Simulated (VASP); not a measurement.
Calculation: PBE GGA with D4 dispersion, VASP's PBE PAW potentials (set 64) (plane waves; VASP).

A VASP calculation is set up with these files.

**INCAR**
```
# general
SYSTEM   =  Li2Se
PREC     =  Accurate
ENCUT    =  520
LREAL    =  .False.
LASPH    =  .True.

# electronic loop
EDIFF    =  1E-7
NELM     =  100
ALGO     =  Normal
LMAXMIX  =  4

# smearing
ISMEAR   =  -5

# functional
GGA      =  PE
IVDW     =  13

# ions
ISIF     =  2

# output
LWAVE    =  .False.
LCHARG   =  .True.
LORBIT   =  11
NEDOS    =  601

# other
LEFG     =  .True.
```

File POSCAR:
```
Li2Se
1
    0.0000000000     2.9681130858     2.9681130858
    2.9681130858     0.0000000000     2.9681130858
    2.9681130858     2.9681130858     0.0000000000
Li Se
2 1
Direct
  0.2500000000   0.2500000000   0.2500000000
  0.7500000000   0.7500000000   0.7500000000
  0.0000000000   0.0000000000   0.0000000000
```

KPOINTS:
```
Automatic mesh
0
G
 7 7 7
0 0 0
```

POTCAR, in this order: Li_sv Se (PBE.64 set). Program: vasp_std.

The run wrote:

File OSZICAR:
```
       N       E                     dE             d eps       ncg     rms          rms(c)
DAV:   1     0.369532726087E+02    0.36953E+02   -0.57916E+03   400   0.120E+03
DAV:   2    -0.569002212097E+01   -0.42643E+02   -0.41181E+02   516   0.182E+02
DAV:   3    -0.110515971924E+02   -0.53616E+01   -0.53450E+01   696   0.528E+01
DAV:   4    -0.112991794588E+02   -0.24758E+00   -0.24739E+00   590   0.124E+01
DAV:   5    -0.113038471436E+02   -0.46677E-02   -0.46674E-02   566   0.170E+00    0.277E+00
DAV:   6    -0.111311474009E+02    0.17270E+00   -0.30941E-01   426   0.250E+00    0.174E+00
DAV:   7    -0.111173217166E+02    0.13826E-01   -0.15601E-01   536   0.193E+00    0.735E-01
DAV:   8    -0.111246324164E+02   -0.73107E-02   -0.19547E-02   498   0.994E-01    0.201E-01
DAV:   9    -0.111247094960E+02   -0.77080E-04   -0.10999E-03   564   0.196E-01    0.101E-01
DAV:  10    -0.111250245556E+02   -0.31506E-03   -0.56767E-04   426   0.150E-01    0.370E-02
DAV:  11    -0.111250288092E+02   -0.42535E-05   -0.23998E-05   550   0.356E-02    0.672E-03
DAV:  12    -0.111250338778E+02   -0.50686E-05   -0.70695E-06   444   0.185E-02    0.327E-03
DAV:  13    -0.111250334973E+02    0.38047E-06   -0.14927E-07   604   0.386E-03    0.120E-03
DAV:  14    -0.111250333262E+02    0.17111E-06   -0.42302E-08   380   0.165E-03    0.193E-04
DAV:  15    -0.111250333384E+02   -0.12186E-07   -0.76742E-09   218   0.817E-04
   1 F= -.11484615E+02 E0= -.11484615E+02  d E =0.000000E+00
```

OUTCAR:
```
------------------------ aborting loop because EDIFF is reached ----------------------------------------
  Edisp (eV):   -0.35958
  FORCE on cell =-STRESS in cart. coord.  units (eV):
  Direction    XX          YY          ZZ          XY          YZ          ZX
  --------------------------------------------------------------------------------------
  Total      -0.00420    -0.00420    -0.00420     0.00000     0.00000     0.00000
  in kB      -0.12859    -0.12859    -0.12859     0.00000     0.00000     0.00000
  external pressure =       -0.13 kB  Pullay stress =        0.00 kB
  volume of cell :       52.30
      direct lattice vectors                 reciprocal lattice vectors
     0.000000000  2.968113086  2.968113086    -0.168457193  0.168457193  0.168457193
     2.968113086  0.000000000  2.968113086     0.168457193 -0.168457193  0.168457193
     2.968113086  2.968113086  0.000000000     0.168457193  0.168457193 -0.168457193
 POSITION                                       TOTAL-FORCE (eV/Angst)
 -----------------------------------------------------------------------------------
      1.48406      1.48406      1.48406        -0.000000      0.000000     -0.000000
      4.45217      4.45217      4.45217         0.000000      0.000000      0.000000
      0.00000      0.00000      0.00000        -0.000000     -0.000000     -0.000000
 -----------------------------------------------------------------------------------
    total drift:                                0.000000     -0.000000      0.000000
  FREE ENERGIE OF THE ION-ELECTRON SYSTEM (eV)
  ---------------------------------------------------
  free  energy   TOTEN  =       -11.4846145859 eV

  energy  without entropy=      -11.4846145859  energy(sigma->0) =      -11.48461459

 total charge

# of ion       s       p       d       tot
------------------------------------------
    1        2.020   0.056   0.000   2.076
    2        2.020   0.056   0.000   2.076
    3        1.419   2.516   0.004   3.939
--------------------------------------------------
tot          5.460   2.627   0.004   8.092

 Electric field gradients after diagonalization (V/A^2)
 (convention: |V_zz| > |V_xx| > |V_yy|)
----------------------------------------------------------------------
 ion       V_xx      V_yy      V_zz     asymmetry (V_yy - V_xx)/ V_zz
----------------------------------------------------------------------
   1      -0.004    -0.004     0.008       0.000
   2      -0.004    -0.004     0.008       0.000
   3       0.000     0.000    -0.001       0.000
```
(Selected blocks of OUTCAR.)

File OUTCAR:
```
 val. band max:        1.1965416494   @ k =   0.0000   0.0000   0.0000

 cond. band min:       4.2801309240   @ k =   0.4286   0.4286   0.0000


 Fermi energy:         1.2010410857

 k-point     1 :       0.0000    0.0000    0.0000
  band No.  band energies     occupation
      1     -43.4690      2.00000
      2     -43.4412      2.00000
      3     -10.2841      2.00000
      4       1.1965      2.00000
      5       1.1965      2.00000
      6       1.1965      2.00000
      7       4.7335      0.00000
      8       6.8317      0.00000
      9       6.8317      0.00000
     10       6.8317      0.00000

 k-point     2 :       0.1429    0.0000    0.0000
  band No.  band energies     occupation
      1     -43.4675      2.00000
      2     -43.4426      2.00000
      3     -10.2174      2.00000
      4       0.3594      2.00000
      5       1.0727      2.00000
      6       1.0727      2.00000
      7       5.3255      0.00000
      8       7.1279      0.00000
      9       7.1279      0.00000
     10       7.3459      0.00000

 k-point     3 :       0.2857    0.0000    0.0000
  band No.  band energies     occupation
      1     -43.4633      2.00000
      2     -43.4462      2.00000
      3     -10.0570      2.00000
      4      -0.9211      2.00000
      5       0.8318      2.00000
      6       0.8318      2.00000
      7       6.0050      0.00000
      8       7.3934      0.00000
      9       7.3934      0.00000
     10       8.4715      0.00000

 k-point     4 :       0.4286    0.0000    0.0000
  band No.  band energies     occupation
      1     -43.4577      2.00000
      2     -43.4516      2.00000
      3      -9.9158      2.00000
      4      -1.7142      2.00000
      5       0.6663      2.00000
      6       0.6663      2.00000
      7       6.3965      0.00000
      8       7.2114      0.00000
      9       7.2114      0.00000
     10       9.1938      0.00000

 k-point     5 :       0.1429    0.1429    0.0000
...
```

The compound is Li2Se in the antifluorite structure. It was relaxed first.
